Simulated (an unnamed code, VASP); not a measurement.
This is a calculation of NaAu2 for VASP 6.6.1.

Contents of INCAR:

```
ALGO = Fast ; EDIFF = 1E-7
EDIFFG = -0.005 ; ENCUT = 600
GGA = CA ; IBRION = 2
ISIF = 3 ; ISMEAR = -1
LASPH = T ; LCHARG = F
LREAL = F ; LWAVE = F
NELM = 100 ; NSW = 60
PREC = Accurate ; SIGMA = 0.05
```

KPOINTS

```
k-points
0
Gamma
  10 10 10
```

File POSCAR:

```
NaAu2
1.0
    1.4819100000      0.8555800000      7.4692000000
   -1.4819100000      0.8555800000      7.4692000000
    0.0000000000     -1.7111600000      7.4692000000
Na Au
1 2
Direct
    0.0000000000      0.0000000000      0.0000000000
    0.2229600000      0.2229600000      0.2229600000
    0.7770400000      0.7770400000      0.7770400000
```

Potentials or basis: VASP PAW LDA potentials, release 64 (Na_pv, Au).

Run with:

```bash
$ cat potpaw_LDA.64/Na_pv/POTCAR potpaw_LDA.64/Au/POTCAR > POTCAR
$ mpirun -np 1 vasp_std > vasp.out
```

Set up the same calculation for the unnamed code. Potentials there: unnamed-code PAW.

As run (the cutoff follows the program's own potentials):

File input.yaml:

```yaml
crystal:
  lattice:
    - [1.48191, 0.85558, 7.4692]
    - [-1.48191, 0.85558, 7.4692]
    - [0.0, -1.71116, 7.4692]
  atoms:
    - { symbol: Na, position: [0.0, 0.0, 0.0] }
    - { symbol: Au, position: [0.22296, 0.22296, 0.22296] }
    - { symbol: Au, position: [0.77704, 0.77704, 0.77704] }
hamiltonian:
  xc: lda
  pseudopotentials: { kind: paw }
kpoints:
  mp_grid: { grid: [10, 10, 10] }
scf:
  occupations: { method: fermi_dirac, width: 0.05 }
output:
  forces: true
  stress: true
  eigenvalues: true
relax:
  f_tol: 0.01
  max_steps: 40
  cell: { stress_tol: 0.05 }
```

Potentials or basis: unnamed-code PAW.

Run with:

```console
$ dft run input.yaml --threads 2 --pin off --max-ram 5632MiB --backend cpu --events-out ev --progress --plain --runs-dir out
```

Both were run:

|  | VASP | unnamed code | unnamed code less VASP |
| --- | --- | --- | --- |
| gap on the k mesh at the Fermi level, each at its own relaxed structure (eV) | none | none | - |
| relaxed volume (Å³/atom) | 17.24 | 17.17 | -0.069 |
| relaxed cell length with the largest relative difference (Å) | 7.508 | 7.507 | -0.0019 |
| energy change over the relaxation (meV/atom) | -46 | -50 | -3.9 |

A gap of «none» marks a metal or a gap that the smearing closes. The two sets of potentials don't hold the same shells in valence.

Caveats: the plane-wave basis is chosen anew once the cell has moved, so the energies of steps on either side of that aren't comparable (unnamed code); the PAW data sets come from PBE, with cores solved anew for the run's functional, which leaves a small shift of forces and pressure (unnamed code). The runs have no spin-orbit coupling, so splittings on Au are missing.

Run times:

|  | VASP | unnamed code |
| --- | --- | --- |
| wall time | not given | 26 s |
| run on | 1 core | 2 threads |
| processor | Intel Xeon Platinum 8488C (Sapphire Rapids) | Arm Neoverse V2 |
| launch command | `mpirun -np 1 vasp_std > vasp.out` | `dft run input.yaml --threads 2 --pin off --max-ram 5632MiB --backend cpu --events-out ev --progress --plain --runs-dir out` |

Each time is that of a single run on a shared host, so it is rough. The unnamed code's time covers its whole relaxation, of 7 steps. The unnamed code was a development build. These times show the scale of the cost.
